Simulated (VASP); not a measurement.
Data:

```yaml
crystal:
  lattice:
    - [7.28354, 0.00000, 0.00000]
    - [0.00000, 6.82974, 0.00000]
    - [0.00000, 0.00000, 29.95412]
  atoms:
    - { symbol: Cd, position: [0.11438, 0.03246, 0.30428] }
    - { symbol: Cd, position: [0.88562, 0.53246, 0.30428] }
    - { symbol: Cd, position: [0.66509, 0.98949, 0.35631] }
    - { symbol: Cd, position: [0.33491, 0.48949, 0.35631] }
    - { symbol: Cd, position: [0.16619, 0.99500, 0.43077] }
    - { symbol: Cd, position: [0.83381, 0.49500, 0.43077] }
    - { symbol: Cd, position: [0.66939, 0.99464, 0.50000] }
    - { symbol: Cd, position: [0.33061, 0.49464, 0.50000] }
    - { symbol: Cd, position: [0.16619, 0.99500, 0.56923] }
    - { symbol: Cd, position: [0.83381, 0.49500, 0.56923] }
    - { symbol: Cd, position: [0.66509, 0.98949, 0.64369] }
    - { symbol: Cd, position: [0.33491, 0.48949, 0.64369] }
    - { symbol: Cd, position: [0.11438, 0.03246, 0.69572] }
    - { symbol: Cd, position: [0.88562, 0.53246, 0.69572] }
    - { symbol: S, position: [0.18206, 0.37665, 0.28445] }
    - { symbol: S, position: [0.81794, 0.87665, 0.28445] }
    - { symbol: S, position: [0.67033, 0.36992, 0.35976] }
    - { symbol: S, position: [0.32967, 0.86992, 0.35976] }
    - { symbol: S, position: [0.16916, 0.37311, 0.42896] }
    - { symbol: S, position: [0.83084, 0.87311, 0.42896] }
    - { symbol: S, position: [0.66476, 0.37113, 0.50000] }
    - { symbol: S, position: [0.33524, 0.87113, 0.50000] }
    - { symbol: S, position: [0.16916, 0.37311, 0.57104] }
    - { symbol: S, position: [0.83084, 0.87311, 0.57104] }
    - { symbol: S, position: [0.67033, 0.36992, 0.64024] }
    - { symbol: S, position: [0.32967, 0.86992, 0.64024] }
    - { symbol: S, position: [0.18206, 0.37665, 0.71555] }
    - { symbol: S, position: [0.81794, 0.87665, 0.71555] }
```

All values below come from PBE GGA, VASP's PBE PAW potentials (set 64) (plane waves; VASP). Run with PREC = Normal, LREAL = Auto, 400 eV cut-off, 3×3×1 Γ-centred mesh, Gaussian smearing of 0.050 eV, potentials Cd S.

Task: Estimate the energy per atom (σ→0), band gap (on the k-mesh) with the smallest direct gap where there is one.

Result: 
| Quantity | Result |
|---|---|
| band gap (on the k-mesh) | 1.54 eV |
| smallest direct gap (on the k-mesh) | 1.54 eV |
| energy per atom (σ→0) | -3.002 eV/atom |

The absolute energy has meaning only against runs of the same code, potentials and settings.

The cell is a thin slab with vacuum, built from CdS (wurtzite): (110) face.
